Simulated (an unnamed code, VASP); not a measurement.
# NbTe2 in two plane-wave programs, part 2 of 2

Aim: how closely do two programs agree when they are given the same cell, functional and k mesh? The structure shown is the start of the unnamed-code relaxation below; VASP solves that cell, so the two are compared at the walk's first step.

VASP 6.6.1 and the unnamed code.

So far: The structure; the unnamed code: relaxation, PBEsol.

**3. VASP: single point, PBEsol, start cell**

Level of this step: PBEsol; plane waves and PAW (Nb_sv, Te) (VASP).

The same cell, functional, mesh and smearing now go to VASP, with its own data sets.

Lines of VASP's logs that name or quote its potential files are left out.

Input file INCAR:

```
SYSTEM = NbTe2
PREC = Accurate
ENCUT = 400
EDIFF = 1E-06
NELM = 120
ISMEAR = 1
SIGMA = 0.2
LREAL = .FALSE.
ALGO = Normal
GGA = PS
NBANDS = 62
LASPH = .TRUE.
LORBIT = 11
LWAVE = .FALSE.
LCHARG = .FALSE.
ISIF = 2
LDIPOL = .TRUE.
IDIPOL = 3
DIPOL = 0.5 0.5 0.323
LVHAR = .TRUE.
GGA_COMPAT = .FALSE.
NELMDL = -8
KPAR = 2
```

Input file POSCAR:

```
NbTe2
1.0
    5.4285190000     -3.1341570000      0.0000000000
    3.6190130000      6.2683140000      0.0000000000
    0.0000000000      0.0000000000     31.0000000000
Nb Te
4 8
Direct
    0.8415716664      0.2584415356      0.3225806452
    0.3250949426      0.5084415529      0.3225806452
    0.8250949426      0.7415583608      0.3225806452
    0.3415716665      0.9915583781      0.3225806452
    0.1698731406      0.2492644320      0.3815723548
    0.6634601812      0.4992644493      0.3824623548
    0.1634601812      0.7507354644      0.3824623548
    0.6698731406      0.0007354816      0.3815723548
    0.1698731406      0.2492644320      0.2635889355
    0.6634601812      0.4992644493      0.2626989355
    0.1634601812      0.7507354644      0.2626989355
    0.6698731406      0.0007354816      0.2635889355
```

Input file KPOINTS:

```
Automatic mesh
0
Gamma
6 6 1
0 0 0
```

Potentials, in the order of the species: Nb_sv and Te (PBE family, release 64).

Launch:

```sh
$ mpirun -np 2 vasp_std
```

Numbers of over 12 decimals in the logs are rounded to 6 here.

What it wrote:

```text
[banner, memory and clock lines left out]
running    2 mpi-ranks, on    1 nodes
 distrk:  each k-point on    1 cores,    2 groups
 distr:  one band on    1 cores,    1 groups

 POSCAR found type information on POSCAR NbTe
 POSCAR found :  2 types and      12 ions
|                                                                             |
|               ----> ADVICE to this user running VASP <----                  |
|                                                                             |
|     You enforced a specific xc type in the INCAR file but a different       |
|     [... a line on the potential file left out ...]
|     I HOPE YOU KNOW WHAT YOU ARE DOING!                                     |
|                                                                             |

 LDA part: xc-table for (Slater+PW92), standard interpolation
 POSCAR, INCAR and KPOINTS ok, starting setup
 FFT: planning ... GRIDC
 FFT: planning ... GRID_SOFT
 FFT: planning ... GRID
 WAVECAR not read
 entering main loop
       N       E                     dE             d eps       ncg     rms          rms(c)
DAV:   1     0.758052526788E+03    0.75805E+03   -0.36612E+04  2536   0.968E+02
DAV:   2     0.263601706264E+02   -0.73169E+03   -0.71466E+03  2760   0.278E+02
DAV:   3    -0.695315405898E+02   -0.95892E+02   -0.94981E+02  2744   0.922E+01
DAV:   4    -0.798691468748E+02   -0.10338E+02   -0.10247E+02  3576   0.323E+01
DAV:   5    -0.803223858158E+02   -0.45324E+00   -0.45150E+00  3234   0.574E+00
DAV:   6    -0.803412806652E+02   -0.18895E-01   -0.18863E-01  3576   0.132E+00
DAV:   7    -0.803418651451E+02   -0.58448E-03   -0.58404E-03  2952   0.199E-01
DAV:   8    -0.803419126453E+02   -0.47500E-04   -0.47472E-04  3424   0.560E-02    0.211E+01
DAV:   9    -0.778393646391E+02    0.25025E+01   -0.17171E+01  2952   0.162E+01    0.124E+01
DAV:  10    -0.775988383278E+02    0.24053E+00   -0.12204E+01  2882   0.115E+01    0.599E+00
DAV:  11    -0.768977129674E+02    0.70113E+00   -0.32198E+00  2944   0.603E+00    0.294E+00
DAV:  12    -0.768584611169E+02    0.39252E-01   -0.11156E+00  3458   0.343E+00    0.207E+00
DAV:  13    -0.768284567262E+02    0.30004E-01   -0.20647E-01  3024   0.163E+00    0.102E+00
DAV:  14    -0.768191962768E+02    0.92604E-02   -0.71733E-02  3160   0.109E+00    0.338E-01
[...]
DAV:  25    -0.768208891999E+02   -0.33119E-04   -0.68238E-07  1736   0.231E-03    0.125E-03
DAV:  26    -0.768208987612E+02   -0.95612E-05   -0.11547E-07  1552   0.149E-03    0.922E-04
DAV:  27    -0.768209100881E+02   -0.11327E-04   -0.16574E-07  1576   0.122E-03    0.769E-04
DAV:  28    -0.768209163506E+02   -0.62624E-05   -0.14259E-07  1514   0.103E-03    0.347E-04
DAV:  29    -0.768209202308E+02   -0.38803E-05   -0.56705E-08  1370   0.918E-04    0.362E-04
DAV:  30    -0.768209232501E+02   -0.30192E-05   -0.52858E-08  1370   0.683E-04    0.214E-04
DAV:  31    -0.768209244553E+02   -0.12052E-05   -0.19099E-08  1244   0.679E-04    0.147E-04
DAV:  32    -0.768209248324E+02   -0.37707E-06   -0.50198E-09  1244   0.435E-04
   1 F= -.76820925E+02 E0= -.76812909E+02  d E =-.240475E-01
```

Parts of OUTCAR (step 3):

```text
ion  position               nearest neighbor table
   1  0.842  0.258  0.323-   5 2.75   9 2.75   6 2.78  10 2.78   8 2.83  12 2.83
   2  0.325  0.508  0.323-   7 2.75  11 2.75   5 2.79   9 2.79   6 2.82  10 2.82
   3  0.825  0.742  0.323-   6 2.75  10 2.75   8 2.79  12 2.79   7 2.82  11 2.82
   4  0.342  0.992  0.323-   8 2.75  12 2.75   7 2.78  11 2.78   5 2.83   9 2.83
   5  0.170  0.249  0.382-   1 2.75   2 2.79   4 2.83   6 3.58   7 3.61   8 3.61   8 3.61   7 3.63
                             6 3.65   9 3.66
   6  0.663  0.499  0.382-   3 2.75   1 2.78   2 2.82   5 3.58   8 3.61   7 3.62   7 3.62   8 3.63
                             5 3.65
   7  0.163  0.751  0.382-   2 2.75   4 2.78   3 2.82   8 3.58   5 3.61   6 3.62   6 3.62   5 3.63
                             8 3.65
   8  0.670  0.001  0.382-   4 2.75   3 2.79   1 2.83   7 3.58   6 3.61   5 3.61   5 3.61   6 3.63
                             7 3.65  12 3.66
   9  0.170  0.249  0.264-   1 2.75   2 2.79   4 2.83  10 3.58  11 3.61  12 3.61  12 3.61  11 3.63
                            10 3.65   5 3.66
  10  0.663  0.499  0.263-   3 2.75   1 2.78   2 2.82   9 3.58  12 3.61  11 3.62  11 3.62  12 3.63
                             9 3.65
  11  0.163  0.751  0.263-   2 2.75   4 2.78   3 2.82  12 3.58   9 3.61  10 3.62  10 3.62   9 3.63
                            12 3.65
  12  0.670  0.001  0.264-   4 2.75   3 2.79   1 2.83  11 3.58  10 3.61   9 3.61   9 3.61  10 3.63
                            11 3.65   8 3.66

  LATTYP: Found a simple orthorhombic cell.
 ALAT       =     6.2683138589
 B/A-ratio  =     1.1547005823
 C/A-ratio  =     4.9455085846

 Subroutine GETGRP returns: Found  4 space group operations
 (whereof  1 operations were pure point group operations)

The static configuration has the point symmetry C_1 .
 The point group associated with its full space group is C_2v.

 Found     16 irreducible k-points:

   k-points           NKPTS =     16   k-points in BZ     NKDIM =     16   number of bands    NBANDS=     62

   dimension x,y,z NGX =    42 NGY =   48 NGZ =  210
   dimension x,y,z NGXF=    84 NGYF=   96 NGZF=  420

   ENCUT  =  400.0 eV  29.40 Ry    5.42 a.u.  10.22 11.80 50.55*2*pi/ulx,y,z

   NELECT =     100.0000    total number of electrons

 k-points in reciprocal lattice and weights: Automatic mesh
   0.00000000  0.00000000  0.00000000       0.028
   0.16666667 -0.00000000  0.00000000       0.056
   0.33333333  0.00000000  0.00000000       0.056
   0.50000000 -0.00000000  0.00000000       0.028
  -0.00000000  0.16666667  0.00000000       0.056
   0.16666667  0.16666667  0.00000000       0.111
   0.33333333  0.16666667  0.00000000       0.111
   0.50000000  0.16666667  0.00000000       0.056
  -0.00000000  0.33333333  0.00000000       0.056
[...]
0.33333333  0.50000000  0.00000000       0.056
   0.50000000  0.50000000  0.00000000       0.028

 dipolmoment           0.000000      0.000000      0.000004 electrons x Angstroem

 average (electrostatic) potential at core
       1 -90.6843       2 -90.6185       3 -90.6185       4 -90.6843       5 -95.8151
       6 -95.8836       7 -95.8836       8 -95.8151       9 -95.8151      10 -95.8836
      11 -95.8836      12 -95.8151

 E-fermi :  -2.2341

 k-point     1 :       0.0000    0.0000    0.0000
  band No.  band energies     occupation
    ...
     46      -2.6199      2.01998
     47      -2.5584      2.04417
     48      -2.5375      2.05376
     49      -2.4799      2.07091
     50      -2.2142      0.83228
     51      -2.0762      0.02539
     52      -2.0023     -0.06947
     53      -0.2938     -0.00000
     54      -0.2369     -0.00000
     55      -0.0052     -0.00000
    ...

 k-point     2 :       0.1667   -0.0000    0.0000
  band No.  band energies     occupation
    ...
     46      -2.7070      2.00416
     47      -2.6901      2.00584
     48      -2.6050      2.02487
     49      -2.5298      2.05722
     50      -2.2212      0.89059
     51      -2.0955      0.08521
     52      -2.0198     -0.06208
     53      -0.2626     -0.00000
     54      -0.2019     -0.00000
     55      -0.0026     -0.00000
    ...

 k-point     3 :       0.3333    0.0000    0.0000
  band No.  band energies     occupation
    ...
     47      -2.8599      2.00009
     48      -2.7336      2.00234
     49      -2.6765      2.00760
     50      -2.2940      1.48256
     51      -2.1818      0.57353
     52      -2.1350      0.26453
     53      -0.2373     -0.00000
     54      -0.1987     -0.00000
     55      -0.0342     -0.00000
     56       0.0087     -0.00000
    ...

  Total       -0.8282962     -0.8151208      0.8079830      0.0114102      0.0000000      0.0000000
  in kB       -0.9435474     -0.9285387      0.9204078      0.0129979      0.0000000      0.0000000
  external PRESSURE =      -0.3172261 kB  Pullay stress =       0.0000000 kB

  energy-cutoff  :      400.00
  volume of cell :     1406.48
      direct lattice vectors                 reciprocal lattice vectors
     5.428519000 -3.134157000  0.000000000     0.138159226 -0.079766271  0.000000000
     3.619013000  6.268314000  0.000000000     0.069079613  0.119649396  0.000000000
     0.000000000  0.000000000 31.000000000     0.000000000  0.000000000  0.032258065

 POSITION                                       TOTAL-FORCE (eV/Angst)
 -----------------------------------------------------------------------------------
      5.50379     -1.01763     10.00000        -0.123016     -0.104027      0.000000
      3.60484      2.16817     10.00000         0.055171      0.034909      0.000000
      7.16275      2.06234     10.00000        -0.002647     -0.065234      0.000000
      5.44269      5.14486     10.00000         0.028582      0.158548      0.000000
      1.82425      1.03006     11.82874         0.018058     -0.047922      0.065518
      5.40845      1.05016     11.85633        -0.008103      0.040969      0.089770
      3.60427      4.19354     11.85633        -0.039531     -0.013467      0.089770
      3.63908     -2.09488     11.82874         0.050531      0.008322      0.065518
      1.82425      1.03006      8.17126         0.018058     -0.047922     -0.065518
      5.40845      1.05016      8.14367        -0.008103      0.040969     -0.089770
      3.60427      4.19354      8.14367        -0.039531     -0.013467     -0.089770
      3.63908     -2.09488      8.17126         0.050531      0.008322     -0.065518
 -----------------------------------------------------------------------------------
    total drift:                               -0.000188      0.000107      0.000039

  FREE ENERGIE OF THE ION-ELECTRON SYSTEM (eV)
  ---------------------------------------------------
  free  energy   TOTEN  =       -76.8209248324 eV

  energy  without entropy=      -76.7968773450  energy(sigma->0) =      -76.81290900

 vacuum level on the upper side and lower side of the slab         2.820         2.820

 total charge
# of ion       s       p       d       tot
------------------------------------------
    1        2.147   6.002   2.463  10.612
    2        2.146   6.002   2.470  10.617
    3        2.146   6.002   2.470  10.617
    4        2.147   6.002   2.463  10.612
    5        1.382   2.003   0.051   3.435
    6        1.383   1.999   0.051   3.434
    7        1.383   1.999   0.051   3.434
    8        1.382   2.003   0.051   3.435
    9        1.382   2.003   0.051   3.435
   10        1.383   1.999   0.051   3.434
   11        1.383   1.999   0.051   3.434
   12        1.382   2.003   0.051   3.435
--------------------------------------------------
tot         19.647  40.012  10.274  69.934

[... 3 further parts left out ...]
```

The run ends at a pressure of -0.03 GPa, with forces up to 0.16 eV/Å.

**4. Side by side**

Known differences besides the potentials themselves: the unnamed code cuts the interaction across the vacuum, VASP repeats the sheet with a dipole correction (LDIPOL); the data sets hold 180 valence electrons in the unnamed code (on its PAW soft_1 files) and 100 in VASP; the cutoff is 420 eV in the unnamed code and 400 eV in VASP; the unnamed code makes its cores anew for this functional, VASP keeps those of its PBE data sets. Total energies have different zeros and are not compared.

Forces on 9 of the 12 atoms, those with the largest forces and the largest differences (eV/Å; atoms numbered as in POSCAR):

```
atom         unnamed x, y, z            VASP x, y, z
 Nb1   -0.121, -0.107, 0.000   -0.123, -0.104, 0.000
 Nb4     0.032, 0.159, 0.000     0.029, 0.159, 0.000
 Te6    -0.007, 0.041, 0.076    -0.008, 0.041, 0.090
 Te7   -0.039, -0.014, 0.076   -0.040, -0.013, 0.090
 Te8     0.049, 0.009, 0.051     0.051, 0.008, 0.066
 Te9   0.017, -0.047, -0.051   0.018, -0.048, -0.066
Te10   -0.007, 0.041, -0.076   -0.008, 0.041, -0.090
Te11  -0.039, -0.014, -0.076  -0.040, -0.013, -0.090
Te12    0.049, 0.009, -0.051    0.051, 0.008, -0.066
```

The forces differ by 6.7 meV/Å r.m.s., which is 11.2 % of the r.m.s. force of 0.059 eV/Å (both taken over all components). Where the cell holds vacuum, a pressure given here is an average over it and none of the material.

**5. Outcome**

```json
{"r.m.s. force difference (single point, PBEsol, start cell)": "6.7 meV/Å"}
```

The r.m.s. force difference is 6.7 meV/Å (single point, PBEsol, start cell), within the 12 meV/Å picked in this series as the mark of a large difference. The data sets hold unlike numbers of valence electrons (180 in the unnamed code and 100 in VASP), so part of the differences may come from the potentials. Such differences can come from data sets, numerical settings and the points named under the comparisons, not from the functional's error against experiment.

[Lines on the potential files, build, host, timing and source positions are cut from VASP's logs without a mark.]

[Logs are printed without paths, hosts, clocks, repeated set-up lines and the standing remarks that a program may print on its own settings, such as how far it seeks lower states.]

[Hosts, paths, dates, database ids (printed as entryN), source tags and the programs' standing remarks are cut or masked in the printed files.]

[VASP runs that did not converge can be left out without a line of their own.]
